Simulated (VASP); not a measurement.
A convergence study with VASP on Ru (hcp): one setting is varied, all else stays as given below, so the limit is that of these other settings.

```
Ru
1.0
    1.35500    -2.34693     0.00000
    1.35500     2.34693     0.00000
    0.00000     0.00000     4.28000
Ru
2
Direct
  0.33333   0.66667   0.25000
  0.66667   0.33333   0.75000
```

These are LDA (Ceperley-Alder, Perdew-Zunger), VASP's LDA PAW potentials (set 64) (plane waves; VASP) values and carry that method's errors. The tightest run used: 550 eV cut-off, 25×25×15 Γ-centred mesh, first-order Methfessel-Paxton smearing of 0.10 eV, potentials Ru_pv.

```
setting       E (eV/atom)  pressure (GPa)  irreducible k-points
------------  -----------  --------------  --------------------
1×1×1 mesh        -9.8059           55.37                     1
2×2×1 mesh       -10.3594           -5.08                     2
3×3×2 mesh       -10.2216           -3.73                     6
4×4×2 mesh       -10.8624          -15.94                     8
5×5×3 mesh       -10.6793          -13.18                    10
6×6×4 mesh       -10.6387          -11.58                    21
7×7×4 mesh       -10.6419          -11.90                    24
8×8×5 mesh       -10.6960          -12.74                    30
9×9×5 mesh       -10.6883          -12.54                    36
10×10×6 mesh     -10.6653          -12.24                    56
```

Task: These are the cheaper rows. Estimate the results at 25×25×15 mesh, and how far the last row shown lies from them.

Result: 
| quantity | tightest run | last row shown is off by |
|---|---|---|
| E (eV/atom) | -10.6759 | 0.0106 |
| pressure (GPa) | -12.38 | 0.14 |

VASP warned of too few bands at 2×2×1 mesh; 3×3×2 mesh.

The compound is Ru in the hcp structure. The cell was not relaxed at this level.
